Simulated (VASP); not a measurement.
Here is the system:

```
CELL_PARAMETERS angstrom
      1.70500    -2.95315     0.00000
      1.70500     2.95315     0.00000
      0.00000     0.00000     5.70000
ATOMIC_POSITIONS crystal
  Ti 0.00000 0.00000 0.00000
  S  0.33333 0.66667 0.25000
  S  0.66667 0.33333 0.75000
```

All values below come from PBE GGA + U (Dudarev), VASP's PBE PAW potentials (set 64) (plane waves; VASP). Numerical set-up: 400 eV cut-off, 9×9×5 Γ-centred mesh, first-order Methfessel-Paxton smearing of 0.10 eV, potentials Ti_sv S, U − J: Ti 4.00 eV.

Task: Give the stress tensor in GPa (positive for a compressed cell).

Result: 
```
4.44  0.00  0.00
0.00  4.44  0.00
0.00  0.00  3.58
```
The pressure is its mean diagonal, 4.15 GPa.

The compound is TiS2 in the 1T layered structure. The cell was not relaxed at this level. The run is one of a series of settings (LDAU = .TRUE., LDAUJ = 0 0, LDAUL = 2 -1, LDAUTYPE = 2, LDAUU = 4.0 0 against the base run), some of them coarse on purpose.
